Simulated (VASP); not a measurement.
Level of theory: PBE GGA, VASP's PBE PAW potentials (set 64) (plane waves; VASP).

A VASP calculation is set up with these files.

POSCAR:
```
Na2S
1
    0.0000000000     3.2700000000     3.2700000000
    3.2700000000     0.0000000000     3.2700000000
    3.2700000000     3.2700000000     0.0000000000
Na S
2 1
Direct
  0.2500000000   0.2500000000   0.2500000000
  0.7500000000   0.7500000000   0.7500000000
  0.0000000000   0.0000000000   0.0000000000
```

### INCAR
```
SYSTEM  =  Na2S
PREC  =  Normal; ENCUT  =  500; LREAL  =  F
LASPH  =  T
EDIFF  =  1E-8; NELM  =  100; ALGO  =  Normal
ISMEAR  =  0; SIGMA  =  0.01
GGA  =  PE
LWAVE  =  T; LCHARG  =  F
```

KPOINTS:
```
Automatic
0
Gamma
 4 4 4
0 0 0
```

POTCAR, in this order: Na_sv_GW S_GW (PBE.64 set). Program: vasp_std.

Output

File OSZICAR:
```
       N       E                     dE             d eps       ncg     rms          rms(c)
DAV:   1     0.260420235824E+03    0.26042E+03   -0.13752E+04   288   0.150E+03
DAV:   2    -0.835675430184E+00   -0.26126E+03   -0.25746E+03   256   0.484E+02
DAV:   3    -0.145523944343E+02   -0.13717E+02   -0.13712E+02   376   0.976E+01
DAV:   4    -0.148622723847E+02   -0.30988E+00   -0.30985E+00   384   0.173E+01
DAV:   5    -0.148650455173E+02   -0.27731E-02   -0.27731E-02   376   0.151E+00    0.299E+00
DAV:   6    -0.141779084048E+02    0.68714E+00   -0.21956E+00   336   0.696E+00    0.127E+00
DAV:   7    -0.141247758747E+02    0.53133E-01   -0.28031E-01   312   0.209E+00    0.738E-01
DAV:   8    -0.141363156315E+02   -0.11540E-01   -0.27822E-02   256   0.168E+00    0.109E-01
DAV:   9    -0.141377820883E+02   -0.14665E-02   -0.50292E-03   304   0.686E-01    0.608E-02
DAV:  10    -0.141380871677E+02   -0.30508E-03   -0.13607E-03   320   0.210E-01    0.161E-02
DAV:  11    -0.141381213896E+02   -0.34222E-04   -0.10948E-04   280   0.508E-02    0.660E-03
DAV:  12    -0.141381283431E+02   -0.69535E-05   -0.36262E-05   296   0.259E-02    0.640E-03
DAV:  13    -0.141381256591E+02    0.26840E-05   -0.14166E-05   368   0.118E-02    0.382E-04
DAV:  14    -0.141381256964E+02   -0.37266E-07   -0.24048E-07   208   0.266E-03    0.444E-04
DAV:  15    -0.141381257009E+02   -0.45425E-08   -0.84536E-09   232   0.742E-04
   1 F= -.14138126E+02 E0= -.14138126E+02  d E =-.574202E-62
```

File OUTCAR:
```
------------------------ aborting loop because EDIFF is reached ----------------------------------------
  FORCE on cell =-STRESS in cart. coord.  units (eV):
  Direction    XX          YY          ZZ          XY          YZ          ZX
  --------------------------------------------------------------------------------------
  Total        0.0721718      0.0721718      0.0721718     -0.0000000     -0.0000000     -0.0000000
  in kB        1.6535035      1.6535035      1.6535035     -0.0000000     -0.0000000     -0.0000000
  external PRESSURE =       1.6535035 kB  Pullay stress =       0.0000000 kB
  volume of cell :       69.93
      direct lattice vectors                 reciprocal lattice vectors
     0.000000000  3.270000000  3.270000000    -0.152905199  0.152905199  0.152905199
     3.270000000  0.000000000  3.270000000     0.152905199 -0.152905199  0.152905199
     3.270000000  3.270000000  0.000000000     0.152905199  0.152905199 -0.152905199
 POSITION                                       TOTAL-FORCE (eV/Angst)
 -----------------------------------------------------------------------------------
      1.63500      1.63500      1.63500         0.000000      0.000000      0.000000
      4.90500      4.90500      4.90500        -0.000000     -0.000000     -0.000000
      0.00000      0.00000      0.00000         0.000000      0.000000      0.000000
 -----------------------------------------------------------------------------------
    total drift:                                0.000000      0.000000      0.000000
  FREE ENERGIE OF THE ION-ELECTRON SYSTEM (eV)
  ---------------------------------------------------
  free  energy   TOTEN  =       -14.1381257009 eV

  energy  without entropy=      -14.1381257009  energy(sigma->0) =      -14.13812570
```
(Selected blocks of OUTCAR.)

The compound is Na2S in the antifluorite structure. The cell was not relaxed at this level.
